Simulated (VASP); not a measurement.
A cell of ZnTe (zinc blende) near equilibrium:

```yaml
crystal:
  lattice:
    - [0.00000, 3.03240, 3.03240]
    - [3.03240, 0.00000, 3.03240]
    - [3.03240, 3.03240, 0.00000]
  atoms:
    - { symbol: Zn, position: [0.00000, 0.00000, 0.00000] }
    - { symbol: Te, position: [0.25000, 0.25000, 0.25000] }
```

Calculation: PBEsol GGA, VASP's PBE PAW potentials (set 64) (plane waves; VASP 6.6.1).

Unless said otherwise, spin-orbit coupling is left out, though it shifts the bands of the heavy elements here.

```csv
run,ΔE (meV/atom),σxx,σyy,σzz,"largest shear component, with its sign (GPa)",largest force (eV/Å),gap (eV)
as it is,0.0,0.15,0.15,0.15,0.00,0.000,1.24
after one change,1.7,0.19,0.19,0.17,0.98,0.110,1.20
```
Stress is in GPa, positive when the cell is compressed; gaps are those on the k-mesh, and 0.00 means metallic.

Problem. Name the change that produced these shifts.
A) atom 1 (Zn) moved by -0.200 Å along z
B) uniaxial strain of +4.0 % along x
C) shear strain γ_xy = -2.0 %
D) atom 1 (Zn) moved by -0.025 Å along y

Solution. C, shear strain γ_xy = -2.0 %

The compound is ZnTe in the zinc blende structure.
